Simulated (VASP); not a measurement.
Input:

```yaml
crystal:
  lattice:
    - [2.48615, 0.00000, 0.00000]
    - [0.00000, 2.48615, 0.00000]
    - [0.00000, 0.00000, 29.04651]
  atoms:
    - { symbol: Ni, position: [0.00000, 0.50000, 0.28945], spin: 0.8 }
    - { symbol: Ni, position: [0.50000, 0.00000, 0.34779], spin: 0.8 }
    - { symbol: Ni, position: [0.00000, 0.50000, 0.40892], spin: 0.8 }
    - { symbol: Ni, position: [0.50000, 0.00000, 0.46966], spin: 0.8 }
    - { symbol: Ni, position: [0.00000, 0.50000, 0.53034], spin: 0.8 }
    - { symbol: Ni, position: [0.50000, 0.00000, 0.59108], spin: 0.8 }
    - { symbol: Ni, position: [0.00000, 0.50000, 0.65221], spin: 0.8 }
    - { symbol: Ni, position: [0.50000, 0.00000, 0.71055], spin: 0.8 }
```

Level of theory: PBE GGA, VASP's PBE PAW potentials (set 64) (plane waves; VASP). Run with PREC = Normal, 400 eV cut-off, 11×11×1 Γ-centred mesh, first-order Methfessel-Paxton smearing of 0.10 eV, potentials Ni.

### Question
What does the run give for the cell moment, energy per atom (σ→0), band gap (on the k-mesh) with the smallest direct gap where there is one?

### Answer

band gap (on the k-mesh): none (metal, semimetal or under 0.01 eV)
cell moment: 5.27 μB
energy per atom (σ→0): -5.257 eV/atom

### Question
Give the moment on each site (PAW-sphere projection).

### Answer

```json
[
 {"site": "Ni1", "moment (μB)": "0.74"},
 {"site": "Ni2", "moment (μB)": "0.66"},
 {"site": "Ni3", "moment (μB)": "0.65"},
 {"site": "Ni4", "moment (μB)": "0.64"},
 {"site": "Ni5", "moment (μB)": "0.64"},
 {"site": "Ni6", "moment (μB)": "0.65"},
 {"site": "Ni7", "moment (μB)": "0.66"},
 {"site": "Ni8", "moment (μB)": "0.74"}
]
```

Total energies compare only between runs with the same potentials, cut-off and functional.

The cell is a thin slab with vacuum, built from Ni (fcc): (100) face.
